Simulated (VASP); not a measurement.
# Band-edge properties of SiTe2 (Fm-3m), part 2 of 3

The runs below take SiTe2 at its given cell and follow the band edges through several levels. The cell is generated by rule, not measured, and may not be a known phase.

VASP 6.6.1, plane waves and PAW; the level of theory is named at each step.

So far. Step 3 (Bands on a dense mesh): At 24.6 GPa the cell is away from the equilibrium volume of this level: left free, it would expand.

The structure was built from a prototype and need not be the compound's stable phase.

## Step 4: Bands with spin-orbit coupling

This step: PBEsol, spin-orbit coupling; plane waves and PAW (Si, Te); invented cell (VASP 6.6.1).

Spin-orbit coupling can split and shift the band edges, more so for heavy elements, so the bands are solved again with spinors.

The input, INCAR:

```
SYSTEM = SiTe2
PREC = Accurate
ENCUT = 400
EDIFF = 1E-06
NELM = 100
ISMEAR = 0
SIGMA = 0.02
LREAL = .FALSE.
ALGO = Normal
GGA = PS
LNONCOLLINEAR = .TRUE.
MAGMOM = 0 0 0 0 0 0 0 0 0
NBANDS = 28
GGA_COMPAT = .FALSE.
LASPH = .TRUE.
LSORBIT = .TRUE.
LORBIT = 11
LWAVE = .FALSE.
LCHARG = .FALSE.
KPAR = 4
ISIF = 2
```

The input, POSCAR:

```
SiTe2
1.0
    0.0000000000      3.1343200000      3.1343200000
    3.1343200000      0.0000000000      3.1343200000
    3.1343200000      3.1343200000      0.0000000000
Si Te
1 2
Direct
    0.0000000000      0.0000000000      0.0000000000
    0.2500000000      0.2500000000      0.2500000000
    0.7500000000      0.7500000000      0.7500000000
```

The input, KPOINTS:

```
Automatic mesh
0
Gamma
8 8 8
0 0 0
```

The input, KPOINTS_OPT:

```
Line mode
16
Line-mode
Reciprocal
  0.00000000   0.00000000   0.00000000 GAMMA
  0.50000000   0.00000000   0.50000000 X

  0.50000000   0.00000000   0.50000000 X
  0.50000000   0.25000000   0.75000000 W

  0.50000000   0.25000000   0.75000000 W
  0.37500000   0.37500000   0.75000000 K

  0.37500000   0.37500000   0.75000000 K
  0.00000000   0.00000000   0.00000000 GAMMA

  0.00000000   0.00000000   0.00000000 GAMMA
  0.50000000   0.50000000   0.50000000 L

  0.50000000   0.50000000   0.50000000 L
  0.62500000   0.25000000   0.62500000 U

  0.62500000   0.25000000   0.62500000 U
  0.50000000   0.25000000   0.75000000 W

  0.50000000   0.25000000   0.75000000 W
  0.50000000   0.50000000   0.50000000 L

  0.50000000   0.50000000   0.50000000 L
  0.37500000   0.37500000   0.75000000 K

  0.62500000   0.25000000   0.62500000 U
  0.50000000   0.00000000   0.50000000 X
```

Potentials, in the order of the species: Si and Te (PBE family, release 64).

On the command line:

```sh
$ mpirun -np 4 vasp_ncl
```

Output:

```text
[... set-up lines as in an earlier step ...]
 entering main loop
       N       E                     dE             d eps       ncg     rms          rms(c)
DAV:   1     0.523643212078E+02    0.52364E+02   -0.50783E+03  1624   0.763E+02
DAV:   2    -0.711280861546E+01   -0.59477E+02   -0.55351E+02  2068   0.144E+02
DAV:   3    -0.108314470523E+02   -0.37186E+01   -0.36333E+01  2084   0.346E+01
DAV:   4    -0.108964500818E+02   -0.65003E-01   -0.64879E-01  1884   0.535E+00
DAV:   5    -0.108979082326E+02   -0.14582E-02   -0.14581E-02  1932   0.857E-01    0.175E+01
DAV:   6    -0.107701445489E+02    0.12776E+00   -0.10976E-01  1788   0.204E+00    0.104E+01
DAV:   7    -0.107437976106E+02    0.26347E-01   -0.77714E-02  1872   0.153E+00    0.358E+00
DAV:   8    -0.107427813337E+02    0.10163E-02   -0.51516E-03  1780   0.458E-01    0.834E-01
DAV:   9    -0.107414256793E+02    0.13557E-02   -0.37460E-03  1724   0.350E-01    0.211E-01
DAV:  10    -0.107413957271E+02    0.29952E-04   -0.31769E-04  1796   0.116E-01    0.630E-02
DAV:  11    -0.107413892314E+02    0.64957E-05   -0.85243E-06  1948   0.202E-02    0.273E-02
DAV:  12    -0.107413877584E+02    0.14729E-05   -0.25016E-06  1836   0.889E-03    0.964E-03
DAV:  13    -0.107413880779E+02   -0.31947E-06   -0.55851E-07  1032   0.460E-03
   1 F= -.10741388E+02 E0= -.10741318E+02  d E =-.141044E-03  mag=     0.0000     0.0000     0.0000
 Start KPOINTS_OPT (optional k-point list driver)
k-point batch [1-29\160]
       N       E                     dE             ncg
DAV:   1     0.381733409771E+04   -0.49875E+04     1624
DAV:   2     0.213235252259E+04   -0.16850E+04     2004
DAV:   3     0.201671510733E+04   -0.11564E+03     2128
DAV:   4     0.201414224510E+04   -0.25729E+01     1896
DAV:   5     0.201407933694E+04   -0.62908E-01     1992
DAV:   6     0.201407697613E+04   -0.23608E-02     1992
DAV:   7     0.201407689144E+04   -0.84694E-04     2004
DAV:   8     0.201407688807E+04   -0.33726E-05     1572
DAV:   9     0.201407688795E+04   -0.11541E-06     1088
[...]
k-point batch [146-160\160]
       N       E                     dE             ncg
DAV:   1     0.776332128842E+04   -0.46660E+04      840
DAV:   2     0.690781737279E+04   -0.85550E+03     1056
DAV:   3     0.685133272079E+04   -0.56485E+02     1156
DAV:   4     0.685005001561E+04   -0.12827E+01     1040
DAV:   5     0.685001622685E+04   -0.33789E-01     1076
DAV:   6     0.685001501293E+04   -0.12139E-02     1108
DAV:   7     0.685001496549E+04   -0.47442E-04     1052
DAV:   8     0.685001496343E+04   -0.20529E-05      928
DAV:   9     0.685001496333E+04   -0.10178E-06      640
```

Wall time 50 s (4 MPI ranks of Intel Xeon 6975P-C (Granite Rapids), shared host); peak memory 1.2 GiB.

OUTCAR, selected parts (step 4):

```text
The static configuration has the point symmetry O_h .

 Found     29 irreducible k-points:

   k-points           NKPTS =     29   k-points in BZ     NKDIM =     29   number of bands    NBANDS=     28

   NELECT =      16.0000    total number of electrons

 E-fermi :  10.7829

 k-point     1 :       0.0000    0.0000    0.0000
  band No.  band energies     occupation
    ...
     14       7.5794      1.00000
     15       7.9024      1.00000
     16       7.9024      1.00000
     17       7.9024      1.00000
     18       7.9024      1.00000
     19      11.5657      0.00000
     20      11.5657      0.00000
     21      12.1551      0.00000
     22      12.1551      0.00000
     23      12.1551      0.00000
    ...

 k-point     2 :       0.1250    0.0000    0.0000
  band No.  band energies     occupation
    ...
     14       7.6763      1.00000
     15       7.9796      1.00000
     16       7.9796      1.00000
     17       9.6952      1.00000
     18       9.6952      1.00000
     19      11.4693      0.00000
     20      11.4693      0.00000
     21      11.7780      0.00000
     22      11.7780      0.00000
     23      11.9458      0.00000
    ...

  Total        9.7079726      9.7079726      9.7079726     -0.0000000     -0.0000000      0.0000000
  in kB      252.5684656    252.5684656    252.5684656     -0.0000000     -0.0000000      0.0000000
  external PRESSURE =     252.5684656 kB  Pullay stress =       0.0000000 kB

 POSITION                                       TOTAL-FORCE (eV/Angst)
 -----------------------------------------------------------------------------------
      0.00000      0.00000      0.00000        -0.000000      0.000000      0.000000
      1.56716      1.56716      1.56716         0.000000     -0.000000      0.000000
      4.70148      4.70148      4.70148        -0.000000      0.000000     -0.000000
 -----------------------------------------------------------------------------------
    total drift:                                0.000000      0.000000      0.000000

  FREE ENERGIE OF THE ION-ELECTRON SYSTEM (eV)
  ---------------------------------------------------
  free  energy   TOTEN  =       -10.7413880779 eV

  energy  without entropy=      -10.7412470336  energy(sigma->0) =      -10.74131756

 Spin-Orbit-Coupling matrix elements
 Ion:    1  E_soc:     -0.0002115
 Ion:    2  E_soc:     -0.2331574
 Ion:    3  E_soc:     -0.2331574

 total charge
# of ion       s       p       d       tot
------------------------------------------
    1        0.909   0.703   0.000   1.612
    2        1.437   1.892   0.117   3.445
    3        1.437   1.892   0.117   3.445
--------------------------------------------------
tot          3.782   4.486   0.234   8.502

 magnetization (x)
# of ion       s       p       d       tot
------------------------------------------
    1        0.000   0.000   0.000   0.000
    2       -0.000   0.000   0.000   0.000
    3        0.000  -0.000  -0.000  -0.000
--------------------------------------------------
tot          0.000  -0.000   0.000  -0.000

 magnetization (y)
# of ion       s       p       d       tot
------------------------------------------
    1        0.000  -0.000   0.000   0.000
    2        0.000   0.000   0.000   0.000
    3        0.000   0.000   0.000   0.000
--------------------------------------------------
tot          0.000  -0.000   0.000   0.000

 magnetization (z)
# of ion       s       p       d       tot
------------------------------------------
    1        0.000   0.000   0.000   0.000
    2       -0.000   0.000  -0.000  -0.000
    3       -0.000  -0.000  -0.000  -0.000
--------------------------------------------------
tot         -0.000  -0.000  -0.000  -0.000

[... 7 parts as in an earlier step ...]

[... 5 further parts left out ...]
```

LASPH is on here and off in scalar runs of this session, so a comparison with those holds both changes.

This step gave:

| Property | Result |
| --- | --- |
| SCF cycles | 13 |
| bands | 28 |
| irreducible k-points | 29 |
| free energy (TOTEN) | -10.74 eV |
| energy at zero smearing | -10.74 eV |
| Fermi energy | 10.78 eV |
| pressure | 25.26 GPa |

The spin moment in the PAW sphere vanishes on all atoms.

On-site spin-orbit energy by atom:

```csv
atom,on-site spin-orbit energy (eV)
Si1,0.000
Te2,-0.233
Te3,-0.233
```

Electronic bands along the path, in eV, zero at the Fermi level; # counts the bands kept:

```csv
point,#11,#12,#13,#14,#15,#16,#17,#18
Γ,-3.20,-3.20,-2.88,-2.88,-2.88,-2.88,0.78,0.78
0.53 of the way,-1.05,-1.05,-0.92,-0.92,-0.54,-0.54,1.02,1.02
X,0.63,0.63,1.34,1.34,3.06,3.06,3.07,3.07
0.47 of the way,-0.96,-0.96,1.16,1.16,2.44,2.44,2.87,2.87
W,-1.24,-1.24,0.53,0.53,1.43,1.43,2.36,2.36
0.47 of the way,-1.49,-1.49,0.77,0.77,1.15,1.15,2.33,2.33
K,-1.22,-1.22,-0.54,-0.54,2.18,2.18,2.47,2.47
0.47 of the way,-3.48,-3.48,-0.53,-0.53,-0.05,-0.05,0.60,0.60
Γ,-3.20,-3.20,-2.88,-2.88,-2.88,-2.88,0.78,0.78
0.53 of the way,-3.36,-3.36,-2.99,-2.99,0.43,0.43,1.15,1.15
L,-3.51,-3.51,-3.11,-3.11,2.17,2.17,3.11,3.11
0.47 of the way,-2.49,-2.49,-0.64,-0.64,0.53,0.53,2.69,2.69
U,-1.22,-1.22,-0.54,-0.54,2.18,2.18,2.47,2.47
0.53 of the way,-1.49,-1.49,0.77,0.77,1.15,1.15,2.33,2.33
W,-1.24,-1.24,0.53,0.53,1.43,1.43,2.36,2.36
0.47 of the way,-1.14,-1.14,-0.10,-0.10,0.33,0.33,1.55,1.55
L,-3.51,-3.51,-3.11,-3.11,2.17,2.17,3.11,3.11
0.47 of the way,-2.49,-2.49,-0.64,-0.64,0.53,0.53,2.69,2.69
K,-1.22,-1.22,-0.54,-0.54,2.18,2.18,2.47,2.47
jump to U,-1.22,-1.22,-0.54,-0.54,2.18,2.18,2.47,2.47
0.47 of the way,-0.11,-0.11,0.55,0.55,2.82,2.82,3.44,3.44
X,0.63,0.63,1.34,1.34,3.06,3.06,3.07,3.07
```

Of the projections kept (Si, Te), the largest for each band there; the rest of the weight can lie on other orbitals:

```csv
point,#11,#12,#13,#14,#15,#16,#17,#18
Γ,Te 0.54,Te 0.54,Si 0.54,Si 0.54,Si 0.54,Si 0.54,Te 0.89,Te 0.89
X,Te 1.00,Te 1.00,Te 1.00,Te 1.00,Si 0.65,Si 0.65,Te 0.97,Te 0.97
W,Te 0.59,Te 0.59,Si 0.61,Si 0.61,Te 1.00,Te 1.00,Te 0.99,Te 0.99
K,Te 0.82,Te 0.82,Te 0.97,Te 0.97,Te 0.78,Te 0.78,Te 0.75,Te 0.75
Γ,Te 0.54,Te 0.54,Si 0.54,Si 0.54,Si 0.54,Si 0.54,Te 0.89,Te 0.89
L,Te 1.00,Te 1.00,Te 0.94,Te 0.94,Te 0.73,Te 0.73,Te 0.59,Te 0.59
```

## Step 5: Orbitals for bands with HSE06

This step: PBE; plane waves and PAW (Si, Te); invented cell (VASP 6.6.1).

The hybrid starts from PBE orbitals, which saves many expensive cycles.

The input, INCAR:

```
SYSTEM = SiTe2
PREC = Accurate
ENCUT = 400
EDIFF = 1E-05
NELM = 100
ISMEAR = 0
SIGMA = 0.02
LREAL = .FALSE.
ALGO = Normal
GGA = PE
NBANDS = 14
LORBIT = 11
LWAVE = .TRUE.
LCHARG = .FALSE.
KPAR = 4
```

POSCAR is that of step 4.

The input, KPOINTS:

```
Automatic mesh
0
Gamma
4 4 4
0 0 0
```

On the command line:

```sh
$ mpirun -np 4 vasp_std
```

Output:

```text
[banner, memory and clock lines left out]
running    4 mpi-ranks, on    1 nodes
 distrk:  each k-point on    1 cores,    4 groups
 distr:  one band on    1 cores,    1 groups

 POSCAR found type information on POSCAR SiTe
 POSCAR found :  2 types and       3 ions
 LDA part: xc-table for (Slater+PW92), standard interpolation
 POSCAR, INCAR and KPOINTS ok, starting setup
 FFT: planning ... GRIDC
 FFT: planning ... GRID_SOFT
 FFT: planning ... GRID
 WAVECAR not read
 entering main loop
       N       E                     dE             d eps       ncg     rms          rms(c)
DAV:   1     0.493438628729E+02    0.49344E+02   -0.52862E+03   224   0.757E+02
DAV:   2    -0.657160361176E+01   -0.55915E+02   -0.51639E+02   310   0.126E+02
DAV:   3    -0.910163747921E+01   -0.25300E+01   -0.25135E+01   266   0.297E+01
DAV:   4    -0.913444507696E+01   -0.32808E-01   -0.32803E-01   268   0.412E+00
DAV:   5    -0.913517983972E+01   -0.73476E-03   -0.73476E-03   290   0.610E-01    0.155E+01
DAV:   6    -0.896663946124E+01    0.16854E+00   -0.19136E-01   260   0.255E+00    0.914E+00
DAV:   7    -0.894589349943E+01    0.20746E-01   -0.12319E-01   266   0.191E+00    0.182E+00
DAV:   8    -0.894142323856E+01    0.44703E-02   -0.20208E-02   230   0.882E-01    0.423E-01
DAV:   9    -0.894140630033E+01    0.16938E-04   -0.72413E-04   260   0.189E-01    0.190E-01
DAV:  10    -0.894139171851E+01    0.14582E-04   -0.26998E-05   248   0.350E-02    0.195E-02
DAV:  11    -0.894139178866E+01   -0.70156E-07   -0.87249E-06   118   0.164E-02
   1 F= -.89413918E+01 E0= -.89407215E+01  d E =-.134066E-02
 writing wavefunctions
```

Wall time 2 s (4 MPI ranks); peak memory 0.59 GiB.

From OUTCAR (step 5):

```text
   k-points           NKPTS =      8   k-points in BZ     NKDIM =      8   number of bands    NBANDS=     14

   NELECT =      16.0000    total number of electrons

 E-fermi :  11.2661

 k-point     1 :       0.0000    0.0000    0.0000
  band No.  band energies     occupation
    ...
      5       6.0330      2.00000
      6       7.6299      2.00000
      7       7.9383      2.00000
      8       7.9383      2.00000
      9       7.9383      2.00000
     10      12.0865      0.00000
     11      12.0865      0.00000
     12      12.0865      0.00000
     13      14.1722      0.00000
     14      14.1722      0.00000

  Total       10.6346230     10.6346230     10.6346230     -0.0000000     -0.0000000      0.0000000
  in kB      276.6767625    276.6767625    276.6767625     -0.0000000     -0.0000000      0.0000000
  external PRESSURE =     276.6767625 kB  Pullay stress =       0.0000000 kB

 POSITION                                       TOTAL-FORCE (eV/Angst)
 -----------------------------------------------------------------------------------
      0.00000      0.00000      0.00000         0.000000     -0.000000      0.000000
      1.56716      1.56716      1.56716         0.000000      0.000000      0.000000
      4.70148      4.70148      4.70148        -0.000000     -0.000000     -0.000000
 -----------------------------------------------------------------------------------
    total drift:                               -0.000000      0.000000      0.000000

  FREE ENERGIE OF THE ION-ELECTRON SYSTEM (eV)
  ---------------------------------------------------
  free  energy   TOTEN  =        -8.9413917887 eV

  energy  without entropy=       -8.9400511310  energy(sigma->0) =       -8.94072146

[... 6 parts as in an earlier step ...]

[... 10 further parts left out ...]
```

The k-mesh is coarse for a metal.

Numbers from this step:

| Quantity | Value |
| --- | --- |
| SCF cycles | 11 |
| bands | 14 |
| irreducible k-points | 8 |
| free energy (TOTEN) | -8.941 eV |
| energy at zero smearing | -8.941 eV |
| Fermi energy | 11.27 eV |
| pressure | 27.67 GPa |

The run ends at a pressure of 27.67 GPa.

(Part 2 of 3 ends here.)

[Lines on the potential files, build, host, timing and source positions are cut from VASP's logs without a mark.]

[Logs are printed without paths, hosts, clocks, repeated set-up lines and the standing remarks that a program may print on its own settings, such as how far it seeks lower states.]

[Hosts, paths, dates, database ids (printed as entryN), source tags and the programs' standing remarks are cut or masked in the printed files.]

[In band tables of VASP the shares of atoms and orbitals are scaled to a sum of 1 inside the atoms' spheres.]
